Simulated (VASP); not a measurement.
# Si (a cell with a defect) in VASP: a series of runs, part 2 of 2

VASP 6.6.1.

## Step 4: Single point, PBE

Contents of INCAR:

```
SYSTEM = Si
PREC = Accurate
ENCUT = 520
EDIFF = 1E-6
ISMEAR = 0
SIGMA = 0.05
LREAL = Auto
LASPH = .True.
NELM = 60
ALGO = Normal
ISIF = 2
LWAVE = .False.
LCHARG = .True.
GGA = PE
LELF = .True.
LVHAR = .True.
NBANDS = 48
```

Contents of KPOINTS:

```
regular mesh
0
Gamma
  2 2 2
  0 0 0
```

Contents of POSCAR:

```
Si
1.0
    0.0000000000      5.4300000000      5.4300000000
    5.4300000000      0.0000000000      5.4300000000
    5.4300000000      5.4300000000      0.0000000000
Si
17
Direct
   -0.0082771639      0.0232979742     -0.0075911602
    0.1276488029      0.1268677716      0.1283274401
    0.0043651013     -0.0057183241      0.5005954880
    0.1276486188      0.1268677716      0.6169941068
    0.0046642726      0.5059423573      0.0053279926
    0.1147548803      0.6541567219      0.1154635359
    0.0046641805      0.5059430018      0.4839043278
    0.1348408840      0.6222047882      0.6213970534
    0.4999153775     -0.0057255064      0.0050442910
    0.6163066298      0.1268585635      0.1283362799
    0.4999156538     -0.0057255985      0.5006036832
    0.6306705341      0.1064675875      0.6313500921
    0.4831978821      0.5059393186      0.0053511050
    0.6207197974      0.6221991713      0.1355179558
    0.5061552486      0.4800186004      0.5068325967
    0.6207195212      0.6221990792      0.6214023941
    0.8625849908      0.4106350829      0.8633091160
```

Started as:

```bash
cat potpaw_PBE.64/Si/POTCAR > POTCAR
mpirun -np 1 vasp_std > vasp.out
```

Run time: 1.8 min. Hardware: 1 thread of Intel Xeon Platinum 8488C (Sapphire Rapids), shared host; peak memory 0.45 GiB.

Results (log left out):

- Free energy: -87.9360 eV
- Pressure: 5.2 GPa
- Largest force: 0.177 eV/Å
- Band gap on the k mesh: none (metal or under the smearing width)

Forces in eV/Å, atoms in the order of the input:
```
Si  -0.067  0.067 -0.066
Si  -0.006 -0.019 -0.005
Si   0.025 -0.025  0.010
Si   0.019  0.006 -0.005
Si  -0.016 -0.044 -0.016
Si  -0.056  0.056 -0.056
Si   0.044  0.016 -0.016
Si   0.031 -0.031 -0.004
Si   0.010 -0.025  0.025
Si  -0.004  0.004  0.018
Si   0.025 -0.010  0.025
Si   0.045 -0.045  0.045
Si  -0.015  0.015  0.043
Si  -0.004 -0.032  0.031
Si   0.042 -0.042  0.042
Si   0.032  0.004  0.031
Si  -0.102  0.102 -0.102
```

Stress tensor (GPa, compression positive):
```
 5.17  0.09 -0.09
 0.09  5.17  0.09
-0.09  0.09  5.17
```

Levels at points of the mesh, in eV from the Fermi level:
```
           k point  band 30  band 31  band 32  band 33  band 34  band 35  band 36  band 37  band 38  band 39
(0.00, 0.00, 0.00)    -1.70    -0.85    -0.79    -0.79    -0.36    -0.16    -0.16     0.09     0.09     0.42
(0.50, 0.00, 0.00)    -1.56    -1.45    -1.44    -1.32    -0.29     0.40     0.69     0.84     0.90     1.30
(0.00, 0.50, 0.00)    -1.57    -1.57    -1.40    -1.40    -0.35     0.45     0.45     1.01     1.01     1.23
(0.00, 0.00, 0.50)    -1.56    -1.45    -1.44    -1.32    -0.29     0.40     0.69     0.84     0.90     1.30
(0.50, 0.50, 0.00)    -2.03    -2.00    -1.86    -0.96     0.02     0.64     1.05     1.12     1.20     1.90
(0.00, 0.50, 0.50)    -2.03    -2.00    -1.86    -0.96     0.02     0.64     1.05     1.12     1.20     1.90
```

Caveat: the k mesh is coarse (spacing up to 0.50 Å⁻¹), so the values aren't converged.

## Step 5: Single point, PBE

Contents of INCAR:

```
PREC = Accurate
ENCUT = 520
EDIFF = 1E-7
ISMEAR = 0
SIGMA = 0.05
LREAL = Auto
LASPH = True
NELM = 100
ALGO = Normal
ISIF = 2
LWAVE = False
LCHARG = False
GGA = PE
NBANDS = 48
```

Contents of KPOINTS:

```
regular mesh
0
Gamma
  2 2 2
```

Contents of POSCAR:

```
Si
1.0
    0.0000000000      5.4300000000      5.4300000000
    5.4300000000      0.0000000000      5.4300000000
    5.4300000000      5.4300000000      0.0000000000
Si
17
Direct
   -0.0112587477      0.0329318600     -0.0108521179
    0.1236852670      0.1364550645      0.1240981584
    0.0127364641     -0.0037248619      0.4954790055
    0.1236854512      0.1364552486      0.6157305709
    0.0044778085      0.5081533149      0.0048949355
    0.1133300184      0.6591889503      0.1137248619
    0.0044776243      0.5081533149      0.4824428177
    0.1504231123      0.6185076427      0.6155190608
    0.4950667587     -0.0036765193      0.0131288214
    0.6153267956      0.1364833333      0.1240798343
    0.4950666667     -0.0036766114      0.4954504604
    0.6426397790      0.0712480663      0.6430406998
    0.4820573665      0.5081735727      0.0048689687
    0.6151063536      0.6185603131      0.1508651013
    0.5174709945      0.4466835175      0.5179070902
    0.6151059853      0.6185603131      0.6154371087
    0.7759240331      0.6712477901      0.7763984346
```

Started as:

```bash
cat potpaw_PBE.64/Si/POTCAR > POTCAR
mpirun -np 1 vasp_std > vasp.out
```

Run time: 2.1 min. Hardware: 1 thread of Intel Xeon Platinum 8488C (Sapphire Rapids), shared host; peak memory 0.45 GiB.

Results (log left out):

- Free energy: -87.7588 eV
- Pressure: 4.7 GPa
- Largest force: 0.496 eV/Å
- Band gap on the k mesh: none (metal or under the smearing width)

Forces in eV/Å, atoms in the order of the input:
```
Si  -0.055  0.055 -0.053
Si  -0.021  0.043 -0.021
Si   0.003 -0.003 -0.047
Si  -0.043  0.021 -0.021
Si  -0.023  0.030 -0.023
Si  -0.062  0.062 -0.061
Si  -0.030  0.023 -0.023
Si   0.001 -0.001 -0.118
Si  -0.046 -0.003  0.002
Si  -0.021  0.021 -0.042
Si   0.003  0.046  0.002
Si   0.095 -0.095  0.094
Si  -0.023  0.023 -0.031
Si  -0.119 -0.001  0.000
Si   0.055 -0.055  0.056
Si   0.001  0.119  0.000
Si   0.287 -0.287  0.286
```

Stress tensor (GPa, compression positive):
```
 4.74  0.46 -0.47
 0.46  4.74  0.47
-0.47  0.47  4.74
```

Levels at points of the mesh, in eV from the Fermi level:
| k point | band 30 | band 31 | band 32 | band 33 | band 34 | band 35 | band 36 | band 37 | band 38 | band 39 |
| --- | --- | --- | --- | --- | --- | --- | --- | --- | --- | --- |
| (0.00, 0.00, 0.00) | -1.58 | -0.90 | -0.75 | -0.75 | -0.50 | -0.07 | -0.07 | 0.16 | 0.16 | 0.58 |
| (0.50, 0.00, 0.00) | -1.52 | -1.44 | -1.41 | -1.06 | -0.12 | 0.14 | 0.78 | 0.88 | 0.94 | 1.31 |
| (0.00, 0.50, 0.00) | -1.49 | -1.49 | -1.35 | -1.35 | -0.32 | 0.40 | 0.40 | 1.14 | 1.14 | 1.20 |
| (0.00, 0.00, 0.50) | -1.52 | -1.44 | -1.41 | -1.06 | -0.12 | 0.14 | 0.78 | 0.88 | 0.94 | 1.31 |
| (0.50, 0.50, 0.00) | -2.01 | -1.95 | -1.79 | -0.84 | 0.01 | 0.47 | 1.19 | 1.32 | 1.35 | 1.91 |
| (0.00, 0.50, 0.50) | -2.01 | -1.95 | -1.79 | -0.84 | 0.01 | 0.47 | 1.19 | 1.32 | 1.35 | 1.91 |

Caveat: the k mesh is coarse (spacing up to 0.50 Å⁻¹), so the values aren't converged.

## Step 6: Single point, PBE

Contents of INCAR:

```
  PREC = Accurate
  ENCUT = 520
  EDIFF = 1E-6
  ISMEAR = 0
  SIGMA = 0.05
  LREAL = Auto
  LASPH = True
  NELM = 100
  ALGO = Normal
  ISIF = 2
  LWAVE = False
  LCHARG = False
  GGA = PE
  NBANDS = 48
```

Contents of KPOINTS:

```
Automatic mesh
0
Gamma
  2 2 2
```

Contents of POSCAR:

```
Si
1.0
    0.0000000000      5.4300000000      5.4300000000
    5.4300000000      0.0000000000      5.4300000000
    5.4300000000      5.4300000000      0.0000000000
Si
17
Direct
   -0.0064248619      0.0185942910     -0.0060871087
    0.1242710866      0.1309548803      0.1246220994
    0.0078406998     -0.0016727440      0.4969136280
    0.1242709945      0.1309549724      0.6201470534
    0.0034279006      0.5030330571      0.0037837017
    0.1180857274      0.6450560773      0.1184264273
    0.0034278085      0.5030331492      0.4897502762
    0.1408387661      0.6192551565      0.6199503683
    0.4965620626     -0.0016458564      0.0081839779
    0.6198089319      0.1309732044      0.1246065378
    0.4965622468     -0.0016460405      0.4968950276
    0.6323575506      0.1022308471      0.6327034070
    0.4894125230      0.5030502762      0.0037661142
    0.6195907919      0.6192784530      0.1412156538
    0.5093097606      0.4713116022      0.5096869245
    0.6195910681      0.6192785451      0.6199102210
    0.7613543278      0.7151432781      0.7617489871
```

Potentials or basis: VASP PAW PBE potentials, release 64 (Si).

Started as:

```bash
cat potpaw_PBE.64/Si/POTCAR > POTCAR
mpirun -np 1 vasp_std > vasp.out
```

Wall time 1.9 min (1 thread of Intel Xeon Platinum 8488C (Sapphire Rapids), shared host); peak memory 0.45 GiB.

It converged, with:

```
Free energy            : -87.9374 eV
Pressure               : 5.2 GPa
Largest force          : 0.170 eV/Å
Band gap on the k mesh : none (metal or under the smearing width)
```

Forces in eV/Å, atoms in the order of the input:
```
Si  -0.041  0.041 -0.041
Si  -0.030  0.009 -0.029
Si   0.006 -0.006 -0.013
Si  -0.009  0.030 -0.029
Si  -0.032 -0.002 -0.033
Si  -0.041  0.041 -0.040
Si   0.002  0.032 -0.033
Si   0.015 -0.015 -0.042
Si  -0.013 -0.006  0.006
Si  -0.029  0.029 -0.009
Si   0.006  0.013  0.006
Si   0.070 -0.070  0.069
Si  -0.033  0.033  0.002
Si  -0.042 -0.016  0.015
Si   0.057 -0.057  0.056
Si   0.016  0.042  0.015
Si   0.098 -0.098  0.098
```

Stress tensor (GPa, compression positive):
```
 5.18  0.09 -0.09
 0.09  5.18  0.09
-0.09  0.09  5.18
```

Levels at points of the mesh, in eV from the Fermi level:
```
           k point  band 30  band 31  band 32  band 33  band 34  band 35  band 36  band 37  band 38  band 39
(0.00, 0.00, 0.00)    -1.70    -0.85    -0.79    -0.79    -0.36    -0.16    -0.16     0.09     0.09     0.42
(0.50, 0.00, 0.00)    -1.56    -1.45    -1.44    -1.32    -0.29     0.40     0.69     0.85     0.90     1.30
(0.00, 0.50, 0.00)    -1.57    -1.57    -1.40    -1.40    -0.35     0.45     0.45     1.01     1.01     1.23
(0.00, 0.00, 0.50)    -1.56    -1.45    -1.44    -1.32    -0.29     0.40     0.69     0.85     0.90     1.30
(0.50, 0.50, 0.00)    -2.03    -2.00    -1.86    -0.96     0.02     0.64     1.05     1.12     1.20     1.90
(0.00, 0.50, 0.50)    -2.03    -2.00    -1.86    -0.96     0.02     0.64     1.05     1.12     1.20     1.90
```

Caveat: the k mesh is coarse (spacing up to 0.50 Å⁻¹), so the values aren't converged.
